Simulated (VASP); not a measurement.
The cell holds one Tc (hcp) (1 0 -1 0) slab, with vacuum along c, ions free to move until forces fall under 0.03 eV/Å, no reconstruction beyond this cell, dipole correction on.

Given:

```xyz
12
Lattice="4.4014 0.0000 0.0000 0.0000 2.7474 0.0000 0.0000 0.0000 29.3163" Properties=species:S:1:pos:R:3 pbc="T T T"
Tc     1.1003     1.3737     9.1142
Tc     3.3010     0.0000     8.4232
Tc     1.1003     0.0000    11.4526
Tc     3.3010     1.3737    10.6704
Tc     1.1003     1.3737    13.8463
Tc     3.3010     0.0000    13.0863
Tc     1.1003     0.0000    16.2300
Tc     3.3010     1.3737    15.4700
Tc     1.1003     1.3737    18.6459
Tc     3.3010     0.0000    17.8637
Tc     1.1003     0.0000    20.8931
Tc     3.3010     1.3737    20.2021
```

Calculation: PBE GGA, VASP's PBE PAW potentials (set 64) (plane waves; VASP 6.6.1). Numerical set-up: 400 eV cut-off, 6×10×1 Γ-centred mesh, first-order Methfessel-Paxton smearing of 0.10 eV, potentials Tc_pv.

Slab and bulk use different k-meshes, so the surface energy is good to a few per cent at best.

### Question
Predict its surface energy, work function, band gap (on the k-mesh).

### Answer

```
Item                                                        Result
------------------------  ----------------------------------------
surface energy                                           2.60 J/m²
work function                                              4.44 eV
band gap (on the k-mesh)  none (metal, semimetal or under 0.01 eV)
```

The cell is a thin slab with vacuum, built from Tc (hcp): (100) face.
